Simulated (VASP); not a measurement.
A convergence study with VASP on F$_{2}$ (space group C2/c): one setting is varied, all else stays as given below, so the limit is that of these other settings.

```
CELL_PARAMETERS angstrom
      2.55632    -1.58403     0.00000
      2.55632     1.58403     0.00000
     -0.56211     0.00000     6.59771
ATOMIC_POSITIONS crystal
  F  0.59583 0.91533 0.59796
  F  0.40417 0.08467 0.40204
  F  0.08467 0.40417 0.90204
  F  0.91533 0.59583 0.09796
```

The numbers are results of PBE GGA, VASP's PBE PAW potentials (set 64) (plane waves; VASP 6.6.1), not measurements. The tightest run used: 700 eV cut-off, 7×7×3 Γ-centred mesh, Gaussian smearing of 0.010 eV, potentials F.

Task: The settings run are ENCUT = 300; ENCUT = 400; ENCUT = 500; ENCUT = 600; ENCUT = 700. From which on does the highest Γ mode stay within 5 cm⁻¹ of the tightest run?

Result: From ENCUT = 500 on: it is off by 1.5 there and by no more than 5 in any finer run, while ENCUT = 400 is off by 17.4.
| setting | highest Γ mode (cm⁻¹) | plane waves | difference judged (cm⁻¹) |
|---|---|---|---|
| ENCUT = 300 | 1105.7 | 643 | 94.1 |
| ENCUT = 400 | 1029.0 | 985 | 17.4 |
| ENCUT = 500 | 1013.1 | 1371 | 1.5 |
| ENCUT = 600 | 1013.2 | 1806 | 1.6 |
| ENCUT = 700 | 1011.6 | 2263 | 0.0 |

Left out are rungs that failed or repeat a setting and relaxations that didn't move; long series are thinned to 24 rows.

The structure comes from a computed database's F2 entry (C2/c); how it stands against other phases isn't given here. The cell was not relaxed at this level, forces remain on its atoms.
